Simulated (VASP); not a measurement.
All values below come from r2SCAN meta-GGA, VASP's PBE PAW potentials (set 64) (plane waves; VASP).

VASP ran on this input.

### POSCAR
```
Sn(111) slab
1
    4.6412944848    -0.0000000000    -0.0000000000
   -2.3206472424     4.0194791132     0.0000000000
    0.0000000000     0.0000000000    26.5416684682
Sn
6
Direct
  0.6666670000   0.3333330000   0.3730973476
  0.0000000000   0.0000000000   0.3385639692
  0.3333330000   0.6666670000   0.5175959589
  0.6666670000   0.3333330000   0.4824040411
  0.0000000000   0.0000000000   0.6614360308
  0.3333330000   0.6666670000   0.6269026524
```

File KPOINTS:
```
Automatic mesh
0
Gamma
7 7 1
0 0 0
```

**INCAR**
```
SIGMA=0.1   ! width (eV)
METAGGA=R2SCAN
SYSTEM=Sn(111) slab
LMAXMIX=4   ! l cut-off of mixed one-centre charges
LDIPOL=.TRUE.
ISMEAR=1   ! Methfessel-Paxton
LCHARG=.FALSE.
NELMIN=4
NSW=120
LMIXTAU=.TRUE.
LASPH=.TRUE.   ! aspherical one-centre terms
DIPOL=0.5 0.5 0.5
IDIPOL=3
ALGO=Normal   ! blocked Davidson
IBRION=2
PREC=Normal
EDIFFG=-0.03
EDIFF=1E-5
ISIF=2   ! forces and stress, cell fixed
ENCUT=400
NELM=100
LREAL=.FALSE.   ! projection in real space or not
LWAVE=.TRUE.
```

POTCAR, in this order: Sn_d (PBE.64 set). Program: vasp_std.

What VASP printed:

### OSZICAR
```
...
DAV:  88    -0.146917119265E+03    0.42563E-01   -0.10845E-03   720   0.276E-01    0.575E-02
DAV:  89    -0.146864807133E+03    0.52312E-01   -0.12539E-03   800   0.276E-01    0.694E-02
DAV:  90    -0.146870377541E+03   -0.55704E-02   -0.19987E-04   800   0.159E-01    0.643E-02
DAV:  91    -0.147072883610E+03   -0.20251E+00   -0.10731E-02   816   0.963E-01    0.624E-02
DAV:  92    -0.147044410336E+03    0.28473E-01   -0.63157E-04   816   0.179E-01    0.629E-02
DAV:  93    -0.147041658212E+03    0.27521E-02   -0.42631E-05   714   0.428E-02    0.636E-02
DAV:  94    -0.147150664675E+03   -0.10901E+00   -0.25269E-03   800   0.220E-01    0.631E-02
DAV:  95    -0.147322039314E+03   -0.17137E+00   -0.53410E-03   992   0.479E-01    0.597E-02
DAV:  96    -0.147357541985E+03   -0.35503E-01   -0.10796E-03   892   0.210E-01    0.551E-02
DAV:  97    -0.147454459728E+03   -0.96918E-01   -0.18907E-03   800   0.220E-01    0.563E-02
DAV:  98    -0.147484430103E+03   -0.29970E-01   -0.17992E-04   724   0.985E-02    0.570E-02
DAV:  99    -0.147508176663E+03   -0.23747E-01   -0.11238E-04   806   0.860E-02    0.596E-02
DAV: 100    -0.147543605103E+03   -0.35428E-01   -0.14632E-04   608   0.820E-02
   1 F= -.14754361E+03 E0= -.14754587E+03  d E =-.147544E+03
       N       E                     dE             d eps       ncg     rms          rms(c)
DAV:   1    -0.147288703843E+03    0.21947E+00   -0.74630E-01   802   0.378E+00    0.205E-01
DAV:   2    -0.147106301598E+03    0.18240E+00   -0.34266E-02  1060   0.120E+00    0.620E-02
DAV:   3    -0.146993184228E+03    0.11312E+00   -0.53787E-03   804   0.451E-01    0.579E-02
DAV:   4    -0.146899562452E+03    0.93622E-01   -0.27772E-03  1036   0.316E-01    0.501E-02
DAV:   5    -0.146587868334E+03    0.31169E+00   -0.30374E-02   800   0.763E-01    0.308E-02
DAV:   6    -0.146632455456E+03   -0.44587E-01   -0.10996E-03   848   0.174E-01    0.346E-02
DAV:   7    -0.146584197459E+03    0.48258E-01   -0.10939E-03   632   0.158E-01    0.341E-02
DAV:   8    -0.146412711424E+03    0.17149E+00   -0.43616E-02   800   0.884E-01    0.306E-02
DAV:   9    -0.146417939104E+03   -0.52277E-02   -0.39895E-04   808   0.102E-01    0.321E-02
DAV:  10    -0.146413704769E+03    0.42343E-02   -0.38962E-03   800   0.271E-01    0.355E-02
DAV:  11    -0.146529118298E+03   -0.11541E+00   -0.39428E-02   800   0.784E-01    0.379E-02
DAV:  12    -0.146596651586E+03   -0.67533E-01   -0.10005E-02   800   0.374E-01    0.378E-02
DAV:  13    -0.146577431948E+03    0.19220E-01   -0.90828E-04   680   0.122E-01    0.300E-02
DAV:  14    -0.146578940165E+03   -0.15082E-02   -0.28148E-05   740   0.345E-02    0.307E-02
DAV:  15    -0.146615519853E+03   -0.36580E-01   -0.21495E-03   800   0.168E-01    0.358E-02
DAV:  16    -0.146615344343E+03    0.17551E-03   -0.30642E-05   746   0.273E-02    0.354E-02
DAV:  17    -0.146614056131E+03    0.12882E-02   -0.71251E-05   618   0.470E-02    0.307E-02
DAV:  18    -0.146663616870E+03   -0.49561E-01   -0.65108E-03   800   0.324E-01    0.335E-02
DAV:  19    -0.146670110926E+03   -0.64941E-02   -0.44895E-04   868   0.111E-01    0.339E-02
DAV:  20    -0.146667727631E+03    0.23833E-02   -0.98913E-05   624   0.424E-02    0.324E-02
DAV:  21    -0.146666864617E+03    0.86301E-03   -0.90228E-06   542   0.196E-02    0.331E-02
DAV:  22    -0.146659183978E+03    0.76806E-02   -0.33758E-04   608   0.113E-01    0.412E-02
DAV:  23    -0.146693538624E+03   -0.34355E-01   -0.14654E-02   824   0.615E-01    0.225E-02
DAV:  24    -0.146693476172E+03    0.62453E-04   -0.33244E-04   920   0.115E-01    0.210E-02
DAV:  25    -0.146693369059E+03    0.10711E-03   -0.59191E-06   584   0.142E-02    0.212E-02
DAV:  26    -0.146694304613E+03   -0.93555E-03   -0.99340E-05   614   0.609E-02    0.230E-02
DAV:  27    -0.146694615329E+03   -0.31072E-03   -0.11026E-04   608   0.706E-02    0.205E-02
DAV:  28    -0.146692787804E+03    0.18275E-02   -0.44502E-04   608   0.107E-01    0.259E-02
DAV:  29    -0.146693075030E+03   -0.28723E-03   -0.11842E-05   630   0.314E-02    0.240E-02
DAV:  30    -0.146696995889E+03   -0.39209E-02   -0.17567E-03   800   0.181E-01    0.237E-02
DAV:  31    -0.146700334177E+03   -0.33383E-02   -0.94473E-04   808   0.275E-01    0.383E-02
DAV:  32    -0.146699940963E+03    0.39321E-03   -0.10210E-03   904   0.286E-01    0.658E-02
DAV:  33    -0.146700173047E+03   -0.23208E-03   -0.78402E-05   948   0.650E-02    0.682E-02
DAV:  34    -0.146700499366E+03   -0.32632E-03   -0.11609E-05   528   0.188E-02    0.696E-02
DAV:  35    -0.146700201365E+03    0.29800E-03   -0.20327E-05   546   0.258E-02    0.681E-02
DAV:  36    -0.146698600954E+03    0.16004E-02   -0.44803E-04   608   0.144E-01    0.647E-02
DAV:  37    -0.146698825264E+03   -0.22431E-03   -0.42729E-04   704   0.191E-01    0.717E-02
DAV:  38    -0.146698535305E+03    0.28996E-03   -0.30646E-05   618   0.607E-02    0.711E-02
DAV:  39    -0.146701143206E+03   -0.26079E-02   -0.18524E-03   800   0.271E-01    0.821E-02
DAV:  40    -0.146700897544E+03    0.24566E-03   -0.48105E-05   778   0.534E-02    0.815E-02
DAV:  41    -0.146701572861E+03   -0.67532E-03   -0.12127E-04   608   0.553E-02    0.833E-02
DAV:  42    -0.146700328433E+03    0.12444E-02   -0.50233E-03   800   0.306E-01    0.926E-02
DAV:  43    -0.146699929161E+03    0.39927E-03   -0.88487E-05   738   0.108E-01    0.853E-02
DAV:  44    -0.146699684448E+03    0.24471E-03   -0.18719E-05   592   0.441E-02    0.884E-02
DAV:  45    -0.146699765623E+03   -0.81175E-04   -0.16148E-06   554   0.178E-02    0.902E-02
DAV:  46    -0.146699747977E+03    0.17646E-04   -0.26880E-06   486   0.142E-02    0.902E-02
DAV:  47    -0.146699274049E+03    0.47393E-03   -0.40575E-03   800   0.283E-01    0.107E-01
DAV:  48    -0.146699356540E+03   -0.82491E-04   -0.17440E-04   672   0.756E-02    0.108E-01
DAV:  49    -0.146699215519E+03    0.14102E-03   -0.15356E-05   634   0.591E-02    0.104E-01
DAV:  50    -0.146699192834E+03    0.22686E-04   -0.40692E-04   616   0.107E-01    0.102E-01
DAV:  51    -0.146699124598E+03    0.68236E-04   -0.82043E-05   608   0.679E-02    0.103E-01
DAV:  52    -0.146700334332E+03   -0.12097E-02   -0.78201E-03   800   0.430E-01    0.979E-02
DAV:  53    -0.146698525048E+03    0.18093E-02   -0.24519E-03   704   0.266E-01    0.902E-02
DAV:  54    -0.146700956512E+03   -0.24315E-02   -0.24231E-03   816   0.233E-01    0.877E-02
DAV:  55    -0.146700729119E+03    0.22739E-03   -0.70338E-04   800   0.129E-01    0.837E-02
DAV:  56    -0.146700724319E+03    0.48008E-05   -0.47676E-06   588   0.165E-02
   2 F= -.14670072E+03 E0= -.14670282E+03  d E =0.842881E+00
       N       E                     dE             d eps       ncg     rms          rms(c)
DAV:   1    -0.146701645400E+03   -0.91628E-03   -0.18567E-02   888   0.763E-01    0.906E-02
DAV:   2    -0.146702502543E+03   -0.85714E-03   -0.13194E-03  1026   0.608E-01    0.519E-02
DAV:   3    -0.146701539354E+03    0.96319E-03   -0.13514E-03   864   0.338E-01    0.208E-02
DAV:   4    -0.146701387223E+03    0.15213E-03   -0.10266E-03   800   0.202E-01    0.102E-02
DAV:   5    -0.146702867342E+03   -0.14801E-02   -0.11242E-03   800   0.181E-01    0.662E-03
DAV:   6    -0.146700126862E+03    0.27405E-02   -0.98201E-04   760   0.141E-01    0.363E-03
DAV:   7    -0.146699894549E+03    0.23231E-03   -0.14837E-04   686   0.752E-02    0.341E-03
DAV:   8    -0.146699364355E+03    0.53019E-03   -0.11625E-04   608   0.608E-02    0.302E-03
DAV:   9    -0.146699044429E+03    0.31993E-03   -0.11452E-03   704   0.159E-01    0.269E-03
DAV:  10    -0.146699289331E+03   -0.24490E-03   -0.21603E-04   640   0.730E-02    0.239E-03
DAV:  11    -0.146699539419E+03   -0.25009E-03   -0.11187E-03   688   0.151E-01    0.209E-03
DAV:  12    -0.146699372634E+03    0.16678E-03   -0.20999E-04   632   0.766E-02    0.165E-03
DAV:  13    -0.146699422703E+03   -0.50069E-04   -0.37816E-05   632   0.366E-02    0.151E-03
DAV:  14    -0.146699399482E+03    0.23221E-04   -0.78759E-06   506   0.153E-02    0.157E-03
DAV:  15    -0.146699605923E+03   -0.20644E-03   -0.58724E-04   616   0.951E-02    0.170E-03
DAV:  16    -0.146699609303E+03   -0.33801E-05   -0.74093E-05   604   0.436E-02
   3 F= -.14669961E+03 E0= -.14670172E+03  d E =0.843996E+00
```

The first ionic step used all NELM = 100 electronic steps without reaching self-consistency, and VASP warned of it, so its energy and forces are not reliable. The "d E" of the two later steps is measured from that unconverged energy and is not a real rise on relaxation. Both later steps met EDIFF, and the result is the energy of the last.

**OUTCAR**
```
------------------------ aborting loop because EDIFF is reached ----------------------------------------
  FORCE on cell =-STRESS in cart. coord.  units (eV):
  Direction    XX          YY          ZZ          XY          YZ          ZX
  --------------------------------------------------------------------------------------
  Total       -0.1679768     -0.1679769      0.3046082      0.0000000     -0.0000000      0.0000000
  in kB       -0.5435292     -0.5435292      0.9856325      0.0000000     -0.0000000      0.0000000
  external PRESSURE =      -0.0338086 kB  Pullay stress =       0.0000000 kB
  volume of cell :      495.15
      direct lattice vectors                 reciprocal lattice vectors
     4.641294485  0.000000000  0.000000000     0.215457132  0.124394228  0.000000000
    -2.320647242  4.019479113  0.000000000     0.000000000  0.248788455  0.000000000
     0.000000000  0.000000000 26.541668468     0.000000000  0.000000000  0.037676607
 POSITION                                       TOTAL-FORCE (eV/Angst)
 -----------------------------------------------------------------------------------
      2.32065      1.33983      9.90114        -0.000000      0.000000     -0.016925
      0.00000      0.00000      8.97867         0.000000     -0.000000     -0.012894
     -0.00000      2.67965     13.73700         0.000000      0.000000     -0.006830
      2.32065      1.33983     12.80467        -0.000000     -0.000000      0.006830
     -0.00000      0.00000     17.56300        -0.000000      0.000000      0.012894
     -0.00000      2.67965     16.64053         0.000000      0.000000      0.016925
 -----------------------------------------------------------------------------------
    total drift:                                0.000000      0.000000      0.000000
  FREE ENERGIE OF THE ION-ELECTRON SYSTEM (eV)
  ---------------------------------------------------
  free  energy   TOTEN  =      -146.6996093034 eV

  energy  without entropy=     -146.7059268454  energy(sigma->0) =     -146.70171515

 reached required accuracy - stopping structural energy minimisation
```
(Selected blocks of OUTCAR.)

CONTCAR:
```
Sn(111) slab
   1.00000000000000
     4.6412944848000004    0.0000000000000000    0.0000000000000000
    -2.3206472424000002    4.0194791132000001    0.0000000000000000
     0.0000000000000000    0.0000000000000000   26.5416684682000010
  Sn
     6
Direct
     0.6666669999999968    0.3333330000000032    0.3730412572656026
     0.0000000000000000    0.0000000000000000    0.3382857095434266
     0.3333330000000032    0.6666669999999968    0.5175634816546570
     0.6666669999999968    0.3333330000000032    0.4824365183453429
     0.0000000000000000    0.0000000000000000    0.6617142904565734
     0.3333330000000032    0.6666669999999968    0.6269587427343973
```

The cell is a thin slab with vacuum, built from Sn (diamond, grey tin, stable below 13 °C): (111) face. The surface is the ideal, unreconstructed one, relaxed in its primitive cell with symmetry kept and without spin polarisation.
